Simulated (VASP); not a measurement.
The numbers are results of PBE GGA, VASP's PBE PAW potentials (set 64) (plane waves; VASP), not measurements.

A VASP calculation is set up with these files.

KPOINTS:
```
Automatic mesh
0
gamma
 12 12 12
```

**INCAR**
```
# general
SYSTEM   =  GdN
PREC     =  Accurate
ENCUT    =  600
LREAL    =  .FALSE.
LASPH    =  .TRUE.

# electronic loop
EDIFF    =  1E-7
NELM     =  100
ALGO     =  Normal
LMAXMIX  =  6

# smearing
ISMEAR   =  1
SIGMA    =  0.1

# functional
GGA      =  PE

# ions
ISIF     =  2

# output
LWAVE    =  .FALSE.
LCHARG   =  .FALSE.
```

**POSCAR**
```
GdN
1
    0.0000000000     2.4900000000     2.3904000000
    2.3904000000     0.0000000000     2.3904000000
    2.3904000000     2.4900000000     0.0000000000
Gd N
1 1
Direct
  0.0000000000   0.0000000000   0.0000000000
  0.5000000000   0.5000000000   0.5000000000
```

POTCAR, in this order: Gd_3 N (PBE.64 set). Program: vasp_std.

The resulting files:

File OUTCAR:
```
 ion  position               nearest neighbor table
   1  0.000  0.000  0.000-   2 2.39   2 2.39   2 2.39   2 2.39   2 2.49   2 2.49
   2  0.500  0.500  0.500-   1 2.39   1 2.39   1 2.39   1 2.39   1 2.49   1 2.49
  LATTYP: Found a body centered tetragonal cell.
 ALAT       =     3.3805360995
 C/A-ratio  =     1.4731391275
 Subroutine PRICEL returns:
 Original cell was already a primitive cell.
 Subroutine GETGRP returns: Found 16 space group operations
The static configuration has the point symmetry D_4h.
The dynamic configuration has the point symmetry D_4h.
 Subroutine INISYM returns: Found 16 space group operations
 Subroutine IBZKPT returns following result:
 Found    163 irreducible k-points:

 Following reciprocal coordinates:
            Coordinates               Weight
  0.000000  0.000000  0.000000      1.000000
  0.083333  0.000000  0.000000      8.000000
  0.166667  0.000000  0.000000      8.000000
  0.250000  0.000000  0.000000      8.000000
  0.333333  0.000000 -0.000000      8.000000
  0.416667  0.000000  0.000000      8.000000
  0.500000  0.000000  0.000000      4.000000
  0.083333  0.083333  0.000000      4.000000
  0.166667  0.083333 -0.000000     16.000000
  0.250000  0.083333  0.000000     16.000000
  0.333333  0.083333  0.000000     16.000000
  0.416667  0.083333  0.000000     16.000000
  0.500000  0.083333  0.000000     16.000000
 -0.416667  0.083333 -0.000000     16.000000
 -0.333333  0.083333  0.000000     16.000000
 -0.250000  0.083333  0.000000     16.000000
 -0.166667  0.083333 -0.000000     16.000000
 -0.083333  0.083333 -0.000000      8.000000
  0.166667  0.166667  0.000000      4.000000
  0.250000  0.166667  0.000000     16.000000
  0.333333  0.166667  0.000000     16.000000
  0.416667  0.166667  0.000000     16.000000
  0.500000  0.166667 -0.000000     16.000000
...
```

**OSZICAR**
```
       N       E                     dE             d eps       ncg     rms          rms(c)
DAV:   1     0.523628445347E+02    0.52363E+02   -0.75002E+03  3594   0.133E+03
DAV:   2    -0.149208422691E+02   -0.67284E+02   -0.62050E+02  4742   0.261E+02
DAV:   3    -0.183437235360E+02   -0.34229E+01   -0.32396E+01  4718   0.472E+01
DAV:   4    -0.183931078902E+02   -0.49384E-01   -0.49289E-01  4446   0.497E+00
DAV:   5    -0.183939606361E+02   -0.85275E-03   -0.85246E-03  4694   0.553E-01    0.320E+01
DAV:   6    -0.161745850660E+02    0.22194E+01   -0.18823E+01  4307   0.287E+01    0.280E+01
DAV:   7    -0.160258242550E+02    0.14876E+00   -0.13858E+00  4148   0.805E+00    0.190E+01
DAV:   8    -0.160286913256E+02   -0.28671E-02   -0.10742E-01  4146   0.362E+00    0.589E+00
DAV:   9    -0.160241643760E+02    0.45269E-02   -0.17774E-02  4419   0.100E+00    0.292E-01
DAV:  10    -0.160242920287E+02   -0.12765E-03   -0.59008E-04  4583   0.234E-01    0.122E-01
DAV:  11    -0.160242951237E+02   -0.30951E-05   -0.34775E-05  4851   0.541E-02    0.152E-02
DAV:  12    -0.160242953893E+02   -0.26563E-06   -0.20902E-06  4582   0.149E-02    0.186E-03
DAV:  13    -0.160242953199E+02    0.69495E-07   -0.21320E-07  4009   0.356E-03
   1 F= -.16024295E+02 E0= -.16024277E+02  d E =-.543941E-04
```

### OUTCAR
```
------------------------ aborting loop because EDIFF is reached ----------------------------------------
  FORCE on cell =-STRESS in cart. coord.  units (eV):
  Direction    XX          YY          ZZ          XY          YZ          ZX
  --------------------------------------------------------------------------------------
  Total        3.6332348      1.1708789      3.6332348      0.0000000      0.0000000      0.0000000
  in kB      204.5660403     65.9252922    204.5660403      0.0000000      0.0000000      0.0000000
  external PRESSURE =     158.3524576 kB  Pullay stress =       0.0000000 kB
  volume of cell :       28.46
      direct lattice vectors                 reciprocal lattice vectors
     0.000000000  2.490000000  2.390400000    -0.209170013  0.200803213  0.209170013
     2.390400000  0.000000000  2.390400000     0.209170013 -0.200803213  0.209170013
     2.390400000  2.490000000  0.000000000     0.209170013  0.200803213 -0.209170013
 POSITION                                       TOTAL-FORCE (eV/Angst)
 -----------------------------------------------------------------------------------
      0.00000      0.00000      0.00000         0.000000     -0.000000      0.000000
      2.39040      2.49000      2.39040         0.000000      0.000000      0.000000
 -----------------------------------------------------------------------------------
    total drift:                                0.000000      0.000000      0.000000
  FREE ENERGIE OF THE ION-ELECTRON SYSTEM (eV)
  ---------------------------------------------------
  free  energy   TOTEN  =       -16.0242953199 eV

  energy  without entropy=      -16.0242409258  energy(sigma->0) =      -16.02427719
```
(Selected blocks of OUTCAR.)

The 4f electrons are frozen in the core of the lanthanide potential, so 4f levels, which can set the real gap, and their magnetism are missing.

The compound is GdN in the rock salt structure. This cell was strained or had an atom moved on purpose.
